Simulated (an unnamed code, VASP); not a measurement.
# SiF (F-SiSi-F chair, 1 layer) in two plane-wave programs, part 2 of 2

One calculation is typed for both programs; each brings its own data sets. How far apart do they land? Of the first pair: The structure shown is the start of the unnamed-code relaxation below; VASP solves that cell, so the two are compared at the walk's first step.

VASP 6.6.1 and the unnamed code.

So far: The structure; the unnamed code: relaxation, PBE; VASP: single point, PBE, start cell, pair 1.

## (3) VASP: single point, PBE, start cell, pair 1 (continued)

Level of this step: PBE; plane waves and PAW (F, Si) (VASP).

Numbers of over 12 decimals in the logs are rounded to 6 here.

Parts of OUTCAR (step 3):

```text
ion  position               nearest neighbor table
   1  0.667  0.333  0.403-   3 1.68
   2  0.333  0.667  0.597-   4 1.68
   3  0.667  0.333  0.482-   1 1.68   4 2.24   4 2.24   4 2.24
   4  0.333  0.667  0.518-   2 1.68   3 2.24   3 2.24   3 2.24

  LATTYP: Found a hexagonal cell.
 ALAT       =     3.6630000000
 C/A-ratio  =     5.7603057603

 Subroutine GETGRP returns: Found 12 space group operations
 (whereof 12 operations were pure point group operations)

The static configuration has the point symmetry D_3d.

 Found     19 irreducible k-points:

   k-points           NKPTS =     19   k-points in BZ     NKDIM =     19   number of bands    NBANDS=     17

   dimension x,y,z NGX =    28 NGY =   28 NGZ =  160
   dimension x,y,z NGXF=    56 NGYF=   56 NGZF=  320

   ENCUT  =  520.0 eV  38.22 Ry    6.18 a.u.   6.81  6.81 39.23*2*pi/ulx,y,z

   NELECT =      22.0000    total number of electrons

 k-points in reciprocal lattice and weights: Automatic mesh
   0.00000000  0.00000000  0.00000000       0.007
   0.08333333 -0.00000000  0.00000000       0.042
   0.16666667 -0.00000000  0.00000000       0.042
   0.25000000 -0.00000000  0.00000000       0.042
   0.33333333 -0.00000000  0.00000000       0.042
   0.41666667 -0.00000000  0.00000000       0.042
   0.50000000 -0.00000000  0.00000000       0.021
   0.08333333  0.08333333  0.00000000       0.042
   0.16666667  0.08333333  0.00000000       0.083
[...]
0.33333333  0.25000000  0.00000000       0.083
   0.33333333  0.33333333  0.00000000       0.014

 dipolmoment           0.000000      0.000000      0.000000 electrons x Angstroem

 average (electrostatic) potential at core
       1 -84.3110       2 -84.3110       3 -93.4871       4 -93.4871

 E-fermi :  -4.1226

 k-point     1 :       0.0000    0.0000    0.0000
  band No.  band energies     occupation
    ...
      8      -8.8413      2.00000
      9      -8.8413      2.00000
     10      -4.2169      1.73628
     11      -4.2169      1.73628
     12      -4.0771      0.57407
     13      -0.3722      0.00000
     14      -0.3722      0.00000
     15       1.0201      0.00000
     16       1.5303      0.00000
     17       2.4330      0.00000

 k-point     2 :       0.0833   -0.0000    0.0000
  band No.  band energies     occupation
    ...
      7      -8.9876      2.00000
      8      -8.8531      2.00000
      9      -8.8466      2.00000
     10      -4.8518      2.00000
     11      -4.3825      1.98901
     12      -3.8010      0.00321
     13      -0.4786      0.00000
     14      -0.0210      0.00000
     15       1.4304      0.00000
     16       1.6587      0.00000
    ...

 k-point     3 :       0.1667   -0.0000    0.0000
  band No.  band energies     occupation
    ...
      7      -9.0409      2.00000
      8      -8.8841      2.00000
      9      -8.8627      2.00000
     10      -5.8842      2.00000
     11      -4.7423      1.99999
     12      -3.4771      0.00000
     13      -0.8344      0.00000
     14       0.8871      0.00000
     15       2.0088      0.00000
     16       2.4235      0.00000
    ...

  Total        5.4627533      5.4627532     -3.7735518     -0.0000000      0.0000000     -0.0000000
  in kB       35.6972907     35.6972895    -24.6589158     -0.0000000      0.0000000     -0.0000000
  external PRESSURE =      15.5785548 kB  Pullay stress =       0.0000000 kB

  energy-cutoff  :      520.00
  volume of cell :      245.18
      direct lattice vectors                 reciprocal lattice vectors
     3.663000000  0.000000000  0.000000000     0.273000273  0.157616784  0.000000000
    -1.831500000  3.172251000  0.000000000     0.000000000  0.315233568  0.000000000
     0.000000000  0.000000000 21.100000000     0.000000000  0.000000000  0.047393365

 POSITION                                       TOTAL-FORCE (eV/Angst)
 -----------------------------------------------------------------------------------
      1.83150      1.05742      8.50000        -0.000000     -0.000000      1.259922
      0.00000      2.11483     12.60000         0.000000      0.000000     -1.259922
      1.83150      1.05742     10.18000        -0.000000      0.000000     -2.009066
      0.00000      2.11483     10.92000         0.000000      0.000000      2.009066
 -----------------------------------------------------------------------------------
    total drift:                               -0.000001      0.000001      0.000000

  FREE ENERGIE OF THE ION-ELECTRON SYSTEM (eV)
  ---------------------------------------------------
  free  energy   TOTEN  =       -20.7481242841 eV

  energy  without entropy=      -20.7469735479  energy(sigma->0) =      -20.74754892

 vacuum level on the upper side and lower side of the slab         2.603         2.603

 total charge
# of ion       s       p       d       tot
------------------------------------------
    1        1.746   4.339   0.000   6.084
    2        1.746   4.339   0.000   6.084
    3        0.744   0.988   0.000   1.732
    4        0.744   0.988   0.000   1.732
--------------------------------------------------
tot          4.979  10.652   0.000  15.632

[... 3 further parts left out ...]
```

## (4) Differences

Known differences besides the potentials themselves: the cutoff is 420 eV in the unnamed code and 520 eV in VASP. Total energies have different zeros and are not compared.

Forces (eV/Å; atoms numbered as in POSCAR):

```tsv
atom	unnamed code x, y, z	VASP x, y, z
F1	0.000, 0.000, 1.413	0.000, 0.000, 1.260
F2	0.000, 0.000, -1.413	0.000, 0.000, -1.260
Si3	0.000, 0.000, -2.170	0.000, 0.000, -2.009
Si4	0.000, 0.000, 2.170	0.000, 0.000, 2.009
```

The forces differ by 91 meV/Å r.m.s., which is 9.4 % of the r.m.s. force of 0.968 eV/Å (both taken over all components). Where the cell holds vacuum, a pressure given here is an average over it and none of the material.

## (5) the unnamed code: relaxation, PBE

This run makes the geometry at which the two programs are then compared.

The structure compared here is the end of the unnamed-code relaxation.

This is the run of step 2 again, met here at its other cell.

## (6) VASP: single point, PBE, cell relaxed in part, pair 2

The same cell, functional, mesh and smearing now go to VASP, with its own data sets.

The input, INCAR:

```
SYSTEM = SiF
PREC = Accurate
ENCUT = 600
EDIFF = 1E-06
NELM = 120
ISMEAR = -1
SIGMA = 0.05
LREAL = .FALSE.
ALGO = Normal
GGA = PE
NBANDS = 17
LORBIT = 11
LWAVE = .FALSE.
LCHARG = .FALSE.
ISIF = 2
LDIPOL = .TRUE.
IDIPOL = 3
DIPOL = 0.5 0.5 0.5
LVHAR = .TRUE.
LASPH = .TRUE.
GGA_COMPAT = .FALSE.
EFERMI = MIDGAP
NELMDL = -8
```

The input, POSCAR:

```
SiF
1.0
    3.9674760488      0.0000000000      0.0000000000
   -1.9837380244      3.4359350472      0.0000000000
    0.0000000000      0.0000000000     21.1000000000
F Si
2 2
Direct
    0.6666666666      0.3333333332      0.4062669138
    0.3333333332      0.6666666666      0.5937330979
    0.6666666666      0.3333333332      0.4834031464
    0.3333333332      0.6666666666      0.5165968654
```

The input, KPOINTS:

```
Automatic mesh
0
Gamma
12 12 1
0 0 0
```

The projector-augmented-wave data sets are F and Si (PBE family, release 64).

Command:

```
> mpirun -np 1 vasp_std
```

What it wrote:

```text
[... set-up lines as in an earlier step ...]
 entering main loop
       N       E                     dE             d eps       ncg     rms          rms(c)
DAV:   1     0.195341550927E+03    0.19534E+03   -0.87354E+03   686   0.105E+03
DAV:   2     0.652463492795E+01   -0.18882E+03   -0.18284E+03   915   0.222E+02
DAV:   3    -0.219112450894E+02   -0.28436E+02   -0.28172E+02   713   0.104E+02
DAV:   4    -0.224633880578E+02   -0.55214E+00   -0.55101E+00   881   0.161E+01
[...]
DAV:  20    -0.212151441385E+02   -0.38744E-05   -0.14179E-07   677   0.260E-03    0.433E-04
DAV:  21    -0.212151477197E+02   -0.35812E-05   -0.10782E-07   599   0.162E-03    0.528E-04
DAV:  22    -0.212151479729E+02   -0.25321E-06   -0.13008E-08   615   0.650E-04
   1 F= -.21215148E+02 E0= -.21215138E+02  d E =-.194303E-04
```

Hardware: 1 MPI rank of AMD EPYC 9R45 (Zen 5), shared host.

OUTCAR, selected parts (step 6):

```text
  Total       -0.1300507     -0.1300507      0.5028834      0.0000000      0.0000000      0.0000000
  in kB       -0.7244055     -0.7244055      2.8011490      0.0000000      0.0000000      0.0000000
  external PRESSURE =       0.4507793 kB  Pullay stress =       0.0000000 kB

 POSITION                                       TOTAL-FORCE (eV/Angst)
 -----------------------------------------------------------------------------------
      1.98374      1.14531      8.57223        -0.000000     -0.000000     -0.192086
     -0.00000      2.29062     12.52777         0.000000      0.000000      0.192086
      1.98374      1.14531     10.19981        -0.000000      0.000000      0.189794
     -0.00000      2.29062     10.90019         0.000000      0.000000     -0.189794
 -----------------------------------------------------------------------------------
    total drift:                                0.000001      0.000001     -0.000542

  FREE ENERGIE OF THE ION-ELECTRON SYSTEM (eV)
  ---------------------------------------------------
  free  energy   TOTEN  =       -21.2151479729 eV

  energy  without entropy=      -21.2151285426  energy(sigma->0) =      -21.21513826

[... 1 part as in an earlier step ...]

[... 2 further parts left out ...]
[key lines of the parts left out:]
E-fermi :  -3.9256
```

## (7) Differences

What differs besides the data sets and the points named for the pairs above, as far as they apply: the cutoff is 420 eV in the unnamed code and 600 eV in VASP; the unnamed code's pressure holds a Pulay correction, VASP's none. Total energies have different zeros and are not compared.

Compared:

```tsv
quantity	unnamed code	VASP	difference
pressure (GPa)	0.00	0.05	-0.05
gap on the k mesh (eV)	0.684	0.685	-0.001
```

Forces (eV/Å; atoms numbered as in POSCAR):

```tsv
atom	unnamed code x, y, z	VASP x, y, z
F1	0.000, 0.000, 0.002	0.000, 0.000, -0.192
F2	0.000, 0.000, -0.002	0.000, 0.000, 0.192
Si3	0.000, 0.000, -0.001	0.000, 0.000, 0.190
Si4	0.000, 0.000, 0.001	0.000, 0.000, -0.190
```

The forces differ by 111 meV/Å r.m.s., where the r.m.s. force is 0.001 eV/Å in the unnamed code and 0.110 eV/Å in VASP: the atoms lie near their places of rest in the unnamed code, so a percentage would say little (all taken over all components). A gap on the mesh is an upper bound, since the band edges may lie between its points. Where the cell holds vacuum, a pressure given here is an average over it and none of the material.

## (8) Outcome

| Quantity | Value |
| --- | --- |
| r.m.s. force difference (single point, PBE, start cell, pair 1) | 9.4 % of the r.m.s. force |
| r.m.s. force difference (single point, PBE, cell relaxed in part, pair 2) | 111 meV/Å |

What this shows: The r.m.s. force difference is 111 meV/Å (single point, PBE, cell relaxed in part, pair 2), beyond the 12 meV/Å picked in this series as the mark of a large difference. What causes the difference of the single point, PBE, start cell, pair 1 pair stays open here. What causes the difference of the single point, PBE, cell relaxed in part, pair 2 pair stays open here. Such differences can come from data sets, numerical settings and the points named under the comparisons, not from the functional's error against experiment.

[Lines on the potential files, build, host, timing and source positions are cut from VASP's logs without a mark.]

[Logs are printed without paths, hosts, clocks, repeated set-up lines and the standing remarks that a program may print on its own settings, such as how far it seeks lower states.]

[Hosts, paths, dates, database ids (printed as entryN), source tags and the programs' standing remarks are cut or masked in the printed files.]

[VASP runs that did not converge can be left out without a line of their own.]
